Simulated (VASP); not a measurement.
Calculation: PBE GGA, VASP's PBE PAW potentials (set 64) (plane waves; VASP).

Input for VASP

File POSCAR:
```
MoSe2
1.0
  3.3242409057   0.0000000000   0.0000000000
 -1.6621204529   2.8788769626   0.0000000000
  0.0000000000   0.0000000000  17.6722477086
Mo Se
1 2
Cart
  0.0000000000   0.0000000000  17.6722477086
 -0.0000016622   1.9192522680   1.6657527922
 -0.0000016622   1.9192522680  16.0064949164
```

INCAR:
```
# general
SYSTEM =MoSe2
PREC   =Accurate
ENCUT  =480   # plane-wave cut-off (eV)
LREAL  =.FALSE.
LASPH  =.TRUE.   # aspherical one-centre terms

# electronic loop
EDIFF  =1E-6
NELM   =100   # most electronic steps
ALGO   =Normal   # blocked Davidson
LMAXMIX=4   # l cut-off of mixed one-centre charges

# smearing
ISMEAR =0   # Gaussian
SIGMA  =0.05   # width (eV)

# functional
GGA    =PE

# ions
IBRION =2
NSW    =60
ISIF   =3   # ions, shape and volume
EDIFFG =-0.02

# output
LWAVE  =.FALSE.
LCHARG =.FALSE.
```

File KPOINTS:
```
Automatic mesh
0
Gamma
7 7 2
0 0 0
```

POTCAR, in this order: Mo Se (PBE.64 set). Program: vasp_std.

Output

**OSZICAR**
```
       N       E                     dE             d eps       ncg     rms          rms(c)
DAV:   1     0.114407730551E+03    0.11441E+03   -0.59512E+03   416   0.962E+02
DAV:   2    -0.969705766050E+01   -0.12410E+03   -0.11653E+03   670   0.186E+02
DAV:   3    -0.208588787568E+02   -0.11162E+02   -0.11032E+02   569   0.663E+01
DAV:   4    -0.210755382689E+02   -0.21666E+00   -0.21500E+00   552   0.108E+01
DAV:   5    -0.210797361488E+02   -0.41979E-02   -0.41951E-02   526   0.141E+00    0.180E+01
DAV:   6    -0.203972473074E+02    0.68249E+00   -0.37476E+00   466   0.160E+01    0.524E+00
DAV:   7    -0.202379776682E+02    0.15927E+00   -0.31085E+00   476   0.153E+01    0.599E+00
DAV:   8    -0.199801126890E+02    0.25786E+00   -0.38543E-01   471   0.606E+00    0.962E-01
DAV:   9    -0.199787887283E+02    0.13240E-02   -0.67661E-02   481   0.191E+00    0.428E-01
DAV:  10    -0.199761248708E+02    0.26639E-02   -0.53553E-03   506   0.693E-01    0.872E-02
DAV:  11    -0.199756519806E+02    0.47289E-03   -0.69492E-04   532   0.198E-01    0.850E-02
DAV:  12    -0.199755137380E+02    0.13824E-03   -0.34528E-04   496   0.129E-01    0.560E-02
DAV:  13    -0.199754759162E+02    0.37822E-04   -0.20190E-04   496   0.917E-02    0.250E-02
DAV:  14    -0.199755758108E+02   -0.99895E-04   -0.27800E-05   496   0.430E-02    0.147E-02
DAV:  15    -0.199756012516E+02   -0.25441E-04   -0.53434E-06   496   0.149E-02    0.114E-02
DAV:  16    -0.199756337504E+02   -0.32499E-04   -0.23204E-05   491   0.158E-02    0.388E-03
DAV:  17    -0.199756726128E+02   -0.38862E-04   -0.25284E-06   422   0.871E-03    0.497E-03
DAV:  18    -0.199757280490E+02   -0.55436E-04   -0.52453E-06   480   0.857E-03    0.148E-03
DAV:  19    -0.199757335396E+02   -0.54905E-05   -0.23674E-07   344   0.214E-03    0.119E-03
DAV:  20    -0.199757429817E+02   -0.94421E-05   -0.12259E-06   422   0.306E-03    0.180E-04
DAV:  21    -0.199757435947E+02   -0.61298E-06   -0.54555E-08   268   0.991E-04
   1 F= -.19975744E+02 E0= -.19975744E+02  d E =-.199757E+02
       N       E                     dE             d eps       ncg     rms          rms(c)
DAV:   1    -0.199770008037E+02   -0.12578E-02   -0.41485E-02   416   0.141E+00    0.247E-01
DAV:   2    -0.199762627908E+02    0.73801E-03   -0.13806E-03   486   0.264E-01    0.150E-01
DAV:   3    -0.199760723142E+02    0.19048E-03   -0.11997E-03   476   0.273E-01    0.680E-02
DAV:   4    -0.199759830968E+02    0.89217E-04   -0.24007E-04   476   0.144E-01    0.215E-02
DAV:   5    -0.199759842907E+02   -0.11939E-05   -0.24489E-05   476   0.340E-02    0.115E-02
DAV:   6    -0.199759834639E+02    0.82676E-06   -0.63615E-06   466   0.188E-02
   2 F= -.19975983E+02 E0= -.19975983E+02  d E =-.239869E-03
       N       E                     dE             d eps       ncg     rms          rms(c)
DAV:   1    -0.199760787801E+02   -0.94489E-04   -0.25602E-03   416   0.350E-01    0.610E-02
DAV:   2    -0.199760324343E+02    0.46346E-04   -0.84948E-05   486   0.658E-02    0.371E-02
DAV:   3    -0.199760192138E+02    0.13221E-04   -0.74334E-05   466   0.676E-02    0.168E-02
DAV:   4    -0.199760135809E+02    0.56329E-05   -0.14410E-05   476   0.353E-02    0.532E-03
DAV:   5    -0.199760136469E+02   -0.66022E-07   -0.14023E-06   248   0.836E-03
   3 F= -.19976014E+02 E0= -.19976014E+02  d E =-.270052E-03
       N       E                     dE             d eps       ncg     rms          rms(c)
DAV:   1    -0.199762346680E+02   -0.22109E-03   -0.11639E-02   416   0.756E-01    0.100E-01
DAV:   2    -0.199760900788E+02    0.14459E-03   -0.65148E-04   466   0.198E-01    0.453E-02
DAV:   3    -0.199760395701E+02    0.50509E-04   -0.21315E-04   476   0.133E-01    0.509E-02
DAV:   4    -0.199759950314E+02    0.44539E-04   -0.88791E-05   496   0.591E-02    0.210E-02
DAV:   5    -0.199759877855E+02    0.72459E-05   -0.12780E-05   506   0.250E-02    0.695E-03
DAV:   6    -0.199759881958E+02   -0.41029E-06   -0.15398E-06   248   0.101E-02
   4 F= -.19975988E+02 E0= -.19975988E+02  d E =0.254511E-04
       N       E                     dE             d eps       ncg     rms          rms(c)
DAV:   1    -0.199761225920E+02   -0.13481E-03   -0.41352E-03   416   0.450E-01    0.607E-02
DAV:   2    -0.199760800571E+02    0.42535E-04   -0.22861E-04   466   0.118E-01    0.271E-02
DAV:   3    -0.199760672628E+02    0.12794E-04   -0.75481E-05   486   0.791E-02    0.302E-02
DAV:   4    -0.199760558068E+02    0.11456E-04   -0.30028E-05   496   0.346E-02    0.122E-02
DAV:   5    -0.199760544696E+02    0.13371E-05   -0.43822E-06   516   0.144E-02    0.404E-03
DAV:   6    -0.199760556818E+02   -0.12122E-05   -0.54360E-07   243   0.584E-03    0.227E-03
DAV:   7    -0.199760565389E+02   -0.85708E-06   -0.28386E-07   293   0.303E-03
   5 F= -.19976057E+02 E0= -.19976057E+02  d E =-.428920E-04
```

File OUTCAR:
```
------------------------ aborting loop because EDIFF is reached ----------------------------------------
  FORCE on cell =-STRESS in cart. coord.  units (eV):
  Direction    XX          YY          ZZ          XY          YZ          ZX
  --------------------------------------------------------------------------------------
  Total        0.0040195      0.0040195      0.0070944     -0.0000000      0.0000000     -0.0000000
  in kB        0.0381905      0.0381905      0.0674058     -0.0000000      0.0000000     -0.0000000
  external PRESSURE =       0.0479289 kB  Pullay stress =       0.0000000 kB
  volume of cell :      168.63
      direct lattice vectors                 reciprocal lattice vectors
     3.317773851  0.000000000 -0.000000000     0.301406921  0.174017373  0.000000000
    -1.658886926  2.873276330 -0.000000000    -0.000000000  0.348034747 -0.000000000
    -0.000000000  0.000000000 17.689133044     0.000000000  0.000000000  0.056531883
 POSITION                                       TOTAL-FORCE (eV/Angst)
 -----------------------------------------------------------------------------------
      0.00000      0.00000      0.00000        -0.000000     -0.000000      0.000000
     -0.00000      1.91552      1.66837        -0.000000     -0.000000      0.006008
     -0.00000      1.91552     16.02077         0.000000      0.000000     -0.006008
 -----------------------------------------------------------------------------------
    total drift:                                0.001205     -0.000696      0.000000
  FREE ENERGIE OF THE ION-ELECTRON SYSTEM (eV)
  ---------------------------------------------------
  free  energy   TOTEN  =       -19.9760565389 eV

  energy  without entropy=      -19.9760565389  energy(sigma->0) =      -19.97605654

 reached required accuracy - stopping structural energy minimisation
```
(Selected blocks of OUTCAR.)

File CONTCAR:
```
MoSe2
   1.00000000000000
     3.3177738514178707    0.0000000000001123   -0.0000000000000000
    -1.6588869257587409    2.8732763299461892   -0.0000000000000000
    -0.0000000000000000    0.0000000000000000   17.6891330443108430
  Mo              Se
     1     2
Direct
     0.0000000000000000    0.0000000000000000    0.0000000000000000
     0.3333330000000032    0.6666669999999968    0.0943158204248944
     0.3333330000000032    0.6666669999999968    0.9056841795751056
```

The cell holds a wide vacuum, so values per volume refer to the whole cell.

The cell is a sheet with vacuum, built from a database entry that may be metastable or hypothetical.
